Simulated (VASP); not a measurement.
A cell of Cu3Au (L1_2) near equilibrium:

```
CELL_PARAMETERS angstrom
      3.77750     0.00000     0.00000
      0.00000     3.77750     0.00000
      0.00000     0.00000     3.77750
ATOMIC_POSITIONS crystal
  Cu 0.00000 0.50000 0.50000
  Cu 0.50000 0.00000 0.50000
  Cu 0.50000 0.50000 0.00000
  Au 0.00000 0.00000 0.00000
```

Method: PBE GGA, VASP's PBE PAW potentials (set 64) (plane waves; VASP 6.6.1).

```json
[
 {"run": "as it is", "ΔE (meV/atom)": "0.0", "σxx": "0.78", "σyy": "0.78", "σzz": "0.78", "largest shear component, with its sign (GPa)": "0.00"},
 {"run": "after one change", "ΔE (meV/atom)": "113.7", "σxx": "24.72", "σyy": "24.72", "σzz": "24.72", "largest shear component, with its sign (GPa)": "0.00"}
]
```
Stress is in GPa, positive when the cell is compressed.

Name the change that produced these shifts.
A. isotropic strain of -4.0 %
B. isotropic strain of +1.5 %
C. isotropic strain of -3.0 %

A, isotropic strain of -4.0 %

The compound is Cu3Au in the L1_2 structure.
